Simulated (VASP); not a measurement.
OSZICAR of a VASP run on Sr:

**OSZICAR**
```
       N       E                     dE             d eps       ncg     rms          rms(c)
DAV:   1    -0.588220163489E+01   -0.58822E+01   -0.16564E-03   640   0.626E-02    0.167E-01
DAV:   2    -0.588225927568E+01   -0.57641E-04   -0.71016E-03   640   0.128E-01    0.248E-01
DAV:   3    -0.588203095331E+01    0.22832E-03   -0.15935E-03   640   0.652E-02    0.488E-02
DAV:   4    -0.588203064994E+01    0.30337E-06   -0.51565E-05   544   0.135E-02    0.223E-02
DAV:   5    -0.588203047963E+01    0.17031E-06   -0.52745E-06   480   0.513E-03
   1 F= -.58820305E+01 E0= -.58812284E+01  d E =-.240612E-02
```

Problem. Which electronic solver shows in the log?

Solution. It is blocked Davidson (ALGO = Normal, or the opening steps of other solvers). The INCAR had ALGO = Normal.

Problem. Can the final energy be trusted as converged?

Solution. The calculation finished and met its thresholds. It stopped with EDIFF = 1E-6, NELM = 100 (PBE GGA, plane waves, VASP's PBE PAW potentials (set 64)).

The cell is a thin slab with vacuum, built from Sr (fcc): (111) face.
